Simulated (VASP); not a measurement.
VASP runs on CrO2 (space group P4_2/mnm) share one base input (PBE GGA, plane waves, VASP's PBE PAW potentials (set 64)) and change the settings named in each case.

### INCAR
```
ISMEAR = -1   # Fermi-Dirac
SYSTEM = CrO2
ALGO = Normal   # blocked Davidson
SIGMA = 0.136   # width (eV)
LASPH = T
ISIF = 2
GGA = PE
EDIFF = 1E-6
LORBIT = 11
PREC = Accurate
LMAXMIX = 4   # l cut-off of mixed one-centre charges
LCHARG = F
NELM = 100   # most electronic steps
LWAVE = F
LREAL = F   # projection in real space or not
ISPIN = 2   # spin-polarised
ENCUT = 400   # plane-wave cut-off (eV)
```

### POSCAR
```
CrO2
1
    4.3430520000     0.0000000000     0.0000000000
    0.0000000000     4.3430520000     0.0000000000
    0.0000000000     0.0000000000     2.8701820000
Cr O
2 4
Direct
  0.0000000000   0.0000000000   0.5000000000
  0.5000000000   0.5000000000   0.0000000000
  0.1972600000   0.1972600000   0.0000000000
  0.8027400000   0.8027400000   0.0000000000
  0.3027400000   0.6972600000   0.5000000000
  0.6972600000   0.3027400000   0.5000000000
```

File KPOINTS:
```
Automatic mesh
0
Gamma
5 5 7
0 0 0
```

POTCAR, in this order: Cr_pv O (PBE.64 set). Program: vasp_std. The INCAR's line for the spin-polarised start is left out here.

| change | E(σ→0) (eV/atom) | pressure (GPa) | largest force (eV/Å) | moment (μB) | −TS (eV) |
|---|---|---|---|---|---|
| base run | -8.3707 | 10.38 | 0.090 | 3.99 | -0.1114 |
| GGA removed, POTCAR Cr_pv O (LDA.64 set) | -9.2913 | (withheld) | (withheld) | (withheld) | (withheld) |
| KPOINTS 4×4×6 Γ-centred mesh | -8.3696 | 10.30 | 0.093 | 3.99 | -0.1135 |
| LDAU = .TRUE., LDAUJ = 0 0, LDAUL = 2 -1, LDAUTYPE = 2, LDAUU = 3.0 0 | -7.5186 | 17.30 | 0.344 | 4.00 | -0.0594 |

Problem. Complete the blanks.

Solution. 
- GGA removed, POTCAR Cr_pv O (LDA.64 set), pressure (GPa): -7.14
- GGA removed, POTCAR Cr_pv O (LDA.64 set), largest force (eV/Å): 0.047
- GGA removed, POTCAR Cr_pv O (LDA.64 set), moment (μB): 3.89
- GGA removed, POTCAR Cr_pv O (LDA.64 set), −TS (eV): -0.1509

Energies of different potentials or functionals have different zeros.  The run has a spin-polarised start. Other spin orders were not tried in this run. The moment and −TS are per six-atom cell. At 400 eV the pressure can carry a Pulay error.

Left out are runs that ran out of time, are held back, or changed the cell or the kind of run, fixed moments of cells without a moment, rows past the twelfth, gaps on odd meshes, pressures of charged cells and columns that move by less than the noise.

The structure comes from a computed database's CrO2 entry; how it stands against other phases isn't given here. The cell was not relaxed at this level, forces remain on its atoms, its lattice was scaled by up to 2.5 %.
